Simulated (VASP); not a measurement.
Calculation: PBE GGA, VASP's PBE PAW potentials (set 64) (plane waves; VASP).

Input for VASP

### POSCAR
```
Rb2Te
6.0788490
  0.0000000000   0.7071067471   0.7071067471
  0.7071067471   0.0000000000   0.7071067471
  0.7071067471   0.7071067471   0.0000000000
Rb Te
2 1
direct
  0.2500000000   0.2500000000   0.2500000000
  0.7500000000   0.7500000000   0.7500000000
  1.0000000000   0.0000000000   1.0000000000
```

### INCAR
```
ALGO = Normal
EDIFF = 1E-6
ENCUT = 400
GGA = PE
ISMEAR = 0
LASPH = .True.
LCHARG = .False.
LMAXMIX = 4
LREAL = .False.
LWAVE = .True.
NELM = 100
PREC = Accurate
SIGMA = 0.05
SYSTEM = Rb2Te
```

KPOINTS:
```
Automatic mesh
0
Gamma
4 4 4
0 0 0
```

POTCAR, in this order: Rb_sv Te (PBE.64 set). Program: vasp_std.

Question: What will the output report for the number of irreducible k-points (NKPTS), largest plane-wave count, number of space-group operations, FFT grid (NGX, NGY, NGZ)?

Answer: 
| Quantity | Result |
|---|---|
| number of irreducible k-points (NKPTS) | 8 |
| largest plane-wave count | 2894 |
| number of space-group operations | 48 |
| FFT grid (NGX, NGY, NGZ) | 40 × 40 × 40 |

The structure comes from a computed database's Rb2Te entry (Fm-3m); how it stands against other phases isn't given here. It was relaxed first.
